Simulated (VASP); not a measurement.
Calculation: PBE GGA, VASP's PBE PAW potentials (set 64) (plane waves; VASP).

A VASP calculation is set up with these files.

**KPOINTS**
```
Automatic mesh
0
Gamma
8 8 8
0 0 0
```

INCAR:
```
# general
SYSTEM=Si
PREC  =Accurate
ENCUT =480
LREAL =F
LASPH =T

# electronic loop
EDIFF =1E-7
NELM  =100   # most electronic steps
ALGO  =Normal   # blocked Davidson

# smearing
ISMEAR=0   # Gaussian
SIGMA =0.05

# functional
GGA   =PE

# ions
ISIF  =2   # forces and stress, cell fixed

# output
LWAVE =F
LCHARG=F
```

**POSCAR**
```
Si
1
    0.0000000000     2.7342071091     2.7342071091
    2.7342071091     0.0000000000     2.7342071091
    2.7342071091     2.7342071091     0.0000000000
Si
2
Direct
  0.0365736742  -0.0365736742  -0.0365736742
  0.2500000000   0.2500000000   0.2500000000
```

POTCAR, in this order: Si (PBE.64 set). Program: vasp_std.

What VASP printed:

File OSZICAR:
```
       N       E                     dE             d eps       ncg     rms          rms(c)
DAV:   1     0.600751113852E+01    0.60075E+01   -0.31486E+03  1528   0.731E+02
DAV:   2    -0.105237553006E+02   -0.16531E+02   -0.15812E+02  2288   0.786E+01
DAV:   3    -0.107674598119E+02   -0.24370E+00   -0.24353E+00  1904   0.117E+01
DAV:   4    -0.107686901067E+02   -0.12303E-02   -0.12303E-02  2520   0.930E-01
DAV:   5    -0.107686921815E+02   -0.20748E-05   -0.20748E-05  1984   0.237E-02    0.482E+00
DAV:   6    -0.106469716308E+02    0.12172E+00   -0.80969E-02  1872   0.151E+00    0.293E+00
DAV:   7    -0.105923526498E+02    0.54619E-01   -0.15068E-01  1960   0.218E+00    0.191E-01
DAV:   8    -0.105932992969E+02   -0.94665E-03   -0.44020E-03  1736   0.511E-01    0.790E-02
DAV:   9    -0.105934511534E+02   -0.15186E-03   -0.16526E-04  2352   0.107E-01    0.632E-02
DAV:  10    -0.105934803500E+02   -0.29197E-04   -0.34455E-05  1768   0.430E-02    0.701E-03
DAV:  11    -0.105934804620E+02   -0.11191E-06   -0.21628E-06  2408   0.966E-03    0.399E-03
DAV:  12    -0.105934807869E+02   -0.32489E-06   -0.42488E-07  1768   0.510E-03    0.206E-03
DAV:  13    -0.105934808782E+02   -0.91355E-07   -0.96206E-08  1720   0.239E-03
   1 F= -.10593481E+02 E0= -.10593218E+02  d E =-.525345E-03
```

### OUTCAR
```
------------------------ aborting loop because EDIFF is reached ----------------------------------------
  FORCE on cell =-STRESS in cart. coord.  units (eV):
  Direction    XX          YY          ZZ          XY          YZ          ZX
  --------------------------------------------------------------------------------------
  Total       -0.1162630      0.5322225      0.5322225      0.0000000     -1.9509184      0.0000000
  in kB       -4.5564631     20.8583330     20.8583330      0.0000000    -76.4584469      0.0000000
  external PRESSURE =      12.3867343 kB  Pullay stress =       0.0000000 kB
  volume of cell :       40.88
      direct lattice vectors                 reciprocal lattice vectors
     0.000000000  2.734207109  2.734207109    -0.182868371  0.182868371  0.182868371
     2.734207109  0.000000000  2.734207109     0.182868371 -0.182868371  0.182868371
     2.734207109  2.734207109  0.000000000     0.182868371  0.182868371 -0.182868371
 POSITION                                       TOTAL-FORCE (eV/Angst)
 -----------------------------------------------------------------------------------
      5.26841      2.73421      2.73421         2.415189      0.000000      0.000000
      1.36710      1.36710      1.36710        -2.415189      0.000000      0.000000
 -----------------------------------------------------------------------------------
    total drift:                                0.000000     -0.000000     -0.000000
  FREE ENERGIE OF THE ION-ELECTRON SYSTEM (eV)
  ---------------------------------------------------
  free  energy   TOTEN  =       -10.5934808782 eV

  energy  without entropy=      -10.5929555327  energy(sigma->0) =      -10.59321821
```
(Selected blocks of OUTCAR.)

The compound is Si in the diamond structure. This cell was strained or had an atom moved on purpose.
